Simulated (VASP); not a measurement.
# Sc5As3 (Im-3m) in VASP: single point with PBE

Aim: the single point of Sc5As3 with PBE.

Program: VASP 6.6.1. These are calculated values, not measurements. Logs are shortened: lines on timing, memory, paths and dates and some standing lists are left out, and cuts for length are marked.

**1. The cell of the first run**

It takes space group Im-3m (No. 229, cubic). Conventional cell: a = 6.829 Å, b = 6.829 Å, c = 6.829 Å, α = 90.00°, β = 90.00°, γ = 90.00°. Sc (site symmetry -3m) has 8 Sc at 2.96 to 3.41 Å and 6 As at 2.96 Å within 3.9 Å. Within 3.9 Å of Sc (site symmetry m-3m) lie 8 Sc at 2.96 Å and 6 As at 3.41 Å. As (site symmetry 4/mmm) has 10 Sc at 2.96 to 3.41 Å and 4 As at 3.41 Å within 3.9 Å.

The cell was generated, and may not be a known phase.

**2. Single point, PBE**

Contents of INCAR:

```
PREC = Accurate
ENCUT = 500
EDIFF = 1E-6
ISMEAR = 0
SIGMA = 0.2
LREAL = F
LASPH = T
NELM = 120
ALGO = Normal
ISIF = 2
LWAVE = F
LCHARG = T
GGA = PE
LELF = T
LVHAR = T
NBANDS = 45
GGA_COMPAT = F
```

Contents of KPOINTS:

```
Automatic mesh
0
Gamma
  3 3 3
```

Contents of POSCAR:

```
Sc5As3
1.0
   -3.4143277359      3.4143277359      3.4143277359
    3.4143277359     -3.4143277359      3.4143277359
    3.4143277359      3.4143277359     -3.4143277359
Sc As
5 3
Direct
    0.5000000000      0.5000000000      0.5000000000
    0.0000000000      0.0000000000      0.5000000000
    0.0000000000      0.5000000000      0.0000000000
    0.5000000000      0.0000000000      0.0000000000
    0.0000000000      0.0000000000      0.0000000000
    0.0000000000      0.5000000000      0.5000000000
    0.5000000000      0.0000000000      0.5000000000
    0.5000000000      0.5000000000      0.0000000000
```

Potentials or basis: VASP PAW PBE potentials, release 64 (Sc_sv, As).

The run is started by

```sh
$ cat potpaw_PBE.64/Sc_sv/POTCAR potpaw_PBE.64/As/POTCAR > POTCAR
$ mpirun -np 1 vasp_std > vasp.out
```

OUTCAR:

```text
PREC = Accurate
   ENCUT = 500
   EDIFF = 1E-6
   ISMEAR = 0
   LREAL = F
   LASPH = T
   NELM = 120
   ISIF = 2
   GGA = PE

 ion  position               nearest neighbor table
   1  0.500  0.500  0.500-   5 2.96   6 2.96   7 2.96   8 2.96   8 2.96   7 2.96   6 2.96   5 2.96
                             4 3.41   4 3.41   2 3.41   3 3.41   2 3.41   3 3.41
   2  0.000  0.000  0.500-   5 2.96   6 2.96   7 2.96   8 2.96   5 2.96   6 2.96   7 2.96   8 2.96
                             4 3.41   3 3.41   1 3.41   4 3.41   1 3.41   3 3.41
   3  0.000  0.500  0.000-   5 2.96   6 2.96   7 2.96   8 2.96   6 2.96   5 2.96   8 2.96   7 2.96
                             4 3.41   2 3.41   1 3.41   1 3.41   4 3.41   2 3.41
   4  0.500  0.000  0.000-   5 2.96   6 2.96   7 2.96   8 2.96   7 2.96   8 2.96   5 2.96   6 2.96
                             3 3.41   1 3.41   1 3.41   2 3.41   3 3.41   2 3.41
   5  0.000  0.000  0.000-   1 2.96   2 2.96   3 2.96   4 2.96   2 2.96   3 2.96   4 2.96   1 2.96

   6  0.000  0.500  0.500-   1 2.96   2 2.96   3 2.96   4 2.96   3 2.96   2 2.96   1 2.96   4 2.96

   7  0.500  0.000  0.500-   1 2.96   2 2.96   3 2.96   4 2.96   4 2.96   1 2.96   2 2.96   3 2.96

   8  0.500  0.500  0.000-   1 2.96   2 2.96   3 2.96   4 2.96   1 2.96   4 2.96   3 2.96   2 2.96

  LATTYP: Found a body centered cubic cell.
 ALAT       =     6.8286554718

  Lattice vectors:

 A1 = (  -3.4143277359,   3.4143277359,   3.4143277359)
 A2 = (   3.4143277359,  -3.4143277359,   3.4143277359)
 A3 = (   3.4143277359,   3.4143277359,  -3.4143277359)

Analysis of symmetry for initial positions (statically):
=====================================================================
 Subroutine PRICEL returns:
 Original cell was already a primitive cell.

 Routine SETGRP: Setting up the symmetry group for a
 body centered cubic supercell.

 Subroutine GETGRP returns: Found 48 space group operations
 (whereof 48 operations were pure point group operations)
 out of a pool of 48 trial point group operations.

The static configuration has the point symmetry O_h .

Analysis of symmetry for dynamics (positions and initial velocities):
=====================================================================
 Subroutine PRICEL returns:
 Original cell was already a primitive cell.

 Routine SETGRP: Setting up the symmetry group for a
 body centered cubic supercell.

 Subroutine GETGRP returns: Found 48 space group operations
 (whereof 48 operations were pure point group operations)
 out of a pool of 48 trial point group operations.

The dynamic configuration has the point symmetry O_h .

 Subroutine INISYM returns: Found 48 space group operations
 (whereof 48 operations are pure point group operations),
 and found     1 'primitive' translations

----------------------------------------------------------------------------------------

                                     Primitive cell

  volume of cell :     159.2119

  direct lattice vectors                    reciprocal lattice vectors
    -3.414327736  3.414327736  3.414327736     0.000000000  0.146441712  0.146441712
     3.414327736 -3.414327736  3.414327736     0.146441712  0.000000000  0.146441712
     3.414327736  3.414327736 -3.414327736     0.146441712  0.146441712  0.000000000

  length of vectors
     5.913789112  5.913789112  5.913789112     0.207099856  0.207099856  0.207099856

  position of ions in fractional coordinates (direct lattice)
     0.500000000  0.500000000  0.500000000
     0.000000000  0.000000000  0.500000000
     0.000000000  0.500000000  0.000000000
     0.500000000  0.000000000  0.000000000
     0.000000000  0.000000000  0.000000000
     0.000000000  0.500000000  0.500000000
     0.500000000  0.000000000  0.500000000
     0.500000000  0.500000000  0.000000000

  ion indices of the primitive-cell ions
   primitive index   ion index
                 1           1
                 2           2
                 3           3
                 4           4
                 5           5
                 6           6
                 7           7
                 8           8

----------------------------------------------------------------------------------------

 KPOINTS: Automatic mesh

Automatic generation of k-mesh.
 Grid dimensions read from file:
 generate k-points for:    3    3    3

 Generating k-lattice:

  Cartesian coordinates                     Fractional coordinates (reciprocal lattice)
     0.000000000  0.048813904  0.048813904     0.333333333  0.000000000  0.000000000
     0.048813904  0.000000000  0.048813904     0.000000000  0.333333333  0.000000000
     0.048813904  0.048813904  0.000000000     0.000000000  0.000000000  0.333333333

  Length of vectors
     0.069033285  0.069033285  0.069033285

  Shift w.r.t. Gamma in fractional coordinates (k-lattice)
     0.000000000  0.000000000  0.000000000

 Subroutine IBZKPT returns following result:
 ===========================================

 Found      4 irreducible k-points:

 Following reciprocal coordinates:
            Coordinates               Weight
  0.000000  0.000000  0.000000      1.000000
  0.333333  0.000000  0.000000     12.000000
  0.333333  0.333333  0.000000      8.000000
 -0.333333  0.333333  0.333333      6.000000
   k-points           NKPTS =      4   k-points in BZ     NKDIM =      4   number of bands    NBANDS=     45
   number of dos      NEDOS =    301   number of ions     NIONS =      8
   total plane-waves  NPLWV = 110592
   dimension x,y,z NGX =    48 NGY =   48 NGZ =   48
   dimension x,y,z NGXF=    96 NGYF=   96 NGZF=   96
   ions per type =               5   3
   NGX,Y,Z   is equivalent  to a cutoff of  13.49, 13.49, 13.49 a.u.
   NGXF,Y,Z  is equivalent  to a cutoff of  26.99, 26.99, 26.99 a.u.
 SYSTEM =  unknown system
   PREC   = accura    normal or accurate (medium, high low for compatibility)
   ISTART =      0    job   : 0-new  1-cont  2-samecut
   ICHARG =      2    charge: 1-file 2-atom 10-const
   ISPIN  =      1    spin polarized calculation?
   LNONCOLLINEAR =      F non collinear calculations
   LSORBIT =      F    spin-orbit coupling
   LASPH  =      T    aspherical Exc in radial PAW
   ENCUT  =  500.0 eV  36.75 Ry    6.06 a.u.  10.78 10.78 10.78*2*pi/ulx,y,z
   NELM   =    120;   NELMIN=  2; NELMDL= -5     # of ELM steps
   EDIFF  = 0.1E-05   stopping-criterion for ELM
   LREAL  =      F    real-space projection
   EDIFFG = 0.1E-04   stopping-criterion for IOM
   NSW    =      0    number of steps for IOM
   IBRION =     -1    ionic relax: 0-MD 1-quasi-New 2-CG
   NFREE  =      0    steps in history (QN), initial steepest desc. (CG)
   ISIF   =      2    stress and relaxation
   ISYM   =      2    0-nonsym 1-usesym 2-fastsym
   POTIM  = 0.5000    time-step for ionic-motion
   TEBEG  =    0.0;   TEEND  =   0.0 temperature during run
   PSTRESS=    0.0 pullay stress
   NELECT =      70.0000    total number of electrons
   NUPDOWN=      -1.0000    fix difference up-down
   EMIN   =  10.00;   EMAX   =-10.00  energy-range for DOS
   EFERMI =   0.00;   METHOD = LEGACY
   ISMEAR =     0;   SIGMA  =   0.20  broadening in eV -4-tet -1-fermi 0-gaus
   EFERMI_NEDOS =   21; number of points for ismear=-14 and -15
   IALGO  =     38    algorithm
   IMIX   =      4    mixing-type and parameters
     AMIX     =   0.40;   BMIX     =  1.00
     AMIX_MAG =   1.60;   BMIX_MAG =  1.00
  volume/ion in A,a.u.               =      19.90       134.30
  Fermi-wavevector in a.u.,A,eV,Ry     =   1.244846  2.352418 21.084155  1.549642
  Thomas-Fermi vector in A             =   2.379095
   LORBIT       =      0    0 simple, 1 ext, 2 COOP (PROOUT), +10 PAW based schemes
   GGA     = PE    functional components
   LHFCALC =     F    Hartree Fock is set to
   AEXX    =    0.0000 exact exchange contribution
   IVDW    =     0    specifies the selected vdW correction
   LEPSILON=     F    determine dielectric tensor
   LRPA    =     F    only Hartree local field effects (RPA)
 non-spin polarized calculation
 Gauss-broadening in eV      SIGMA  =   0.20
  energy-cutoff  :      500.00
  volume of cell :      159.21
 maximum number of plane-waves:      4093
 NGX is ok and might be reduce to    48
   NGX = 21   NGY = 21   NGZ = 21

 number of electron      69.9999994 magnetization

 Free energy of the ion-electron system (eV)
  ---------------------------------------------------
  ext. energy  EPLUGINS =         0.00000000
  ---------------------------------------------------
  free energy    TOTEN  =       -50.12584245 eV

  energy without entropy =      -49.89526558  energy(sigma->0) =      -50.01055401

 E-fermi :   5.6342     XC(G=0): -10.6446

 val. band max:        5.5319997226   @ k =   0.3333   0.0000   0.0000
 cond. band min:       5.6857606781   @ k =   0.3333   0.3333   0.0000
 fundamental gap:      0.1537609554
 Fermi energy:         5.6341761923

 k-point     1 :       0.0000    0.0000    0.0000
  band No.  band energies     occupation
      1     -43.8834      2.00000
      2     -43.8517      2.00000
      3     -43.8517      2.00000
      4     -43.8517      2.00000
      5     -43.3065      2.00000
      6     -22.7106      2.00000
[... 37 lines left out ...]
     44       7.2402      0.00000
     45       7.4876      0.00000

 k-point     2 :       0.3333    0.0000    0.0000
  band No.  band energies     occupation
      1     -43.8743      2.00000
      2     -43.8582      2.00000
      3     -43.8518      2.00000
      4     -43.8518      2.00000
      5     -43.3094      2.00000
      6     -22.6979      2.00000
[... 37 lines left out ...]
     44       7.4705      0.00000
     45       7.4841      0.00000

 k-point     3 :       0.3333    0.3333    0.0000
  band No.  band energies     occupation
      1     -43.8640      2.00000
      2     -43.8609      2.00000
      3     -43.8609      2.00000
      4     -43.8490      2.00000
      5     -43.3109      2.00000
      6     -22.6585      2.00000
[... 37 lines left out ...]
     44       7.4167      0.00000
     45       7.4172      0.00000

 k-point     4 :      -0.3333    0.3333    0.3333
  band No.  band energies     occupation
      1     -43.8688      2.00000
      2     -43.8608      2.00000
      3     -43.8608      2.00000
      4     -43.8430      2.00000
      5     -43.3124      2.00000
      6     -22.6408      2.00000
[... 37 lines left out ...]
     44       7.7443      0.00000
     45       7.7875      0.00000

------------------------ aborting loop because EDIFF is reached ----------------------------------------

  FORCE on cell =-STRESS in cart. coord.  units (eV):
  Direction    XX          YY          ZZ          XY          YZ          ZX
  --------------------------------------------------------------------------------------
  -------------------------------------------------------------------------------------
  Total       -0.0665751     -0.0665751     -0.0665751     -0.0000000     -0.0000000     -0.0000000
  in kB       -0.6699571     -0.6699571     -0.6699571     -0.0000000     -0.0000000     -0.0000000
  external PRESSURE =      -0.6699571 kB  Pullay stress =       0.0000000 kB

 VOLUME and BASIS-vectors are now :
 -----------------------------------------------------------------------------
  energy-cutoff  :      500.00
  volume of cell :      159.21
      direct lattice vectors                 reciprocal lattice vectors
    -3.414327736  3.414327736  3.414327736     0.000000000  0.146441712  0.146441712
     3.414327736 -3.414327736  3.414327736     0.146441712  0.000000000  0.146441712
     3.414327736  3.414327736 -3.414327736     0.146441712  0.146441712  0.000000000

 POSITION                                       TOTAL-FORCE (eV/Angst)
 -----------------------------------------------------------------------------------
      1.70716      1.70716      1.70716         0.000000     -0.000000      0.000000
      1.70716      1.70716     -1.70716         0.000000     -0.000000     -0.000000
      1.70716     -1.70716      1.70716         0.000000      0.000000      0.000000
     -1.70716      1.70716      1.70716        -0.000000     -0.000000     -0.000000
      0.00000      0.00000      0.00000         0.000000     -0.000000     -0.000000
      3.41433      0.00000      0.00000         0.000000      0.000000      0.000000
      0.00000      3.41433      0.00000         0.000000     -0.000000     -0.000000
      0.00000      0.00000      3.41433        -0.000000      0.000000      0.000000
 -----------------------------------------------------------------------------------
    total drift:                                0.000000      0.000000     -0.000000

  FREE ENERGIE OF THE ION-ELECTRON SYSTEM (eV)
  ---------------------------------------------------
  free  energy   TOTEN  =       -50.1258424507 eV

  energy  without entropy=      -49.8952655781  energy(sigma->0) =      -50.01055401
```

It took 57 s on 1 thread of Intel Xeon 8481C, shared host; peak memory 0.31 GiB.

Results:

```
Free energy            : -50.1258 eV
Pressure               : -0.1 GPa
Band gap on the k mesh : zero (bands 35 and 36 overlap by 0.19 eV)
```

Levels at points of the mesh, in eV from the Fermi level:
```csv
k point,band 32,band 33,band 34,band 35,band 36,band 37
"(0.00, 0.00, 0.00)",-1.35,-1.35,-0.95,-0.95,0.82,0.82
```

Caveat: the k points lie up to 0.43 Å⁻¹ apart.

The gap in the log of VASP goes by the Fermi energy; the results here count the filled bands.